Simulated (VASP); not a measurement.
These are PBEsol GGA, VASP's PBE PAW potentials (set 64) (plane waves; VASP) values and carry that method's errors.

The input files of a VASP run:

### POSCAR
```
Be2Hg2Te4
1
    5.9951654900     0.0000000000     0.0000000000
    0.0000000000     5.9951654900     0.0000000000
   -0.0000000000     0.0000000000     6.1889483200
Hg Te Be
2 4 2
Direct
  1.0000000000   1.0000000000   0.0000000000
  0.5000000000   0.5000000000   0.0000000000
  0.2500000000   0.2500000000   0.2934834099
  0.7500000000   0.7500000000   0.2934834099
  0.7500000000   0.2500000000   0.7065165901
  0.2500000000   0.7500000000   0.7065165901
  0.5000000000   0.0000000000   0.5000000000
  0.0000000000   0.5000000000   0.5000000000
```

### KPOINTS
```
Automatic
0
Gamma
 4 4 4
0 0 0
```

INCAR:
```
ALGO  =  Normal
EDIFF  =  1E-6
EDIFFG  =  -0.02
ENCUT  =  400
GGA  =  PS
IBRION  =  2
ISIF  =  3
ISMEAR  =  0
LASPH  =  .TRUE.
LCHARG  =  .FALSE.
LMAXMIX  =  6
LREAL  =  .FALSE.
LWAVE  =  .FALSE.
NELM  =  100
NSW  =  60
PREC  =  Accurate
SIGMA  =  0.05
SYSTEM  =  Be2Hg2Te4
```

POTCAR, in this order: Hg Te Be (PBE.64 set). Program: vasp_std.

Unless said otherwise, spin-orbit coupling is left out, though it shifts the bands of the heavy elements here.

Problem. What does the run give for the energy per atom (σ→0), volume per atom, band gap (on the k-mesh)?

Solution. 
```json
{
 "energy per atom (σ→0)": "-3.092 eV/atom",
 "band gap (on the k-mesh)": "0.50 eV",
 "volume_per_atom": "27.79 Å³/atom"
}
```

**OSZICAR**
```
...
   2 F= -.24739573E+02 E0= -.24739573E+02  d E =-.511860E-03
       N       E                     dE             d eps       ncg     rms          rms(c)
DAV:   1    -0.247399464754E+02   -0.37329E-03   -0.28413E-02  1165   0.869E-01    0.997E-02
DAV:   2    -0.247398894098E+02    0.57066E-04   -0.12568E-03  1305   0.210E-01    0.572E-02
DAV:   3    -0.247398526271E+02    0.36783E-04   -0.67729E-05  1236   0.487E-02    0.388E-02
DAV:   4    -0.247398413361E+02    0.11291E-04   -0.20615E-05  1235   0.263E-02    0.722E-03
DAV:   5    -0.247398414115E+02   -0.75373E-07   -0.31704E-06   985   0.132E-02
   3 F= -.24739841E+02 E0= -.24739841E+02  d E =-.780003E-03
```

The structure was generated: Be2Hg2Te4 was put into an ordered model structure (P-4m2), which need not be its known phase. This run relaxes it. Symmetry was kept, so distortions that lower it aren't found. The start is the result of an earlier pass.
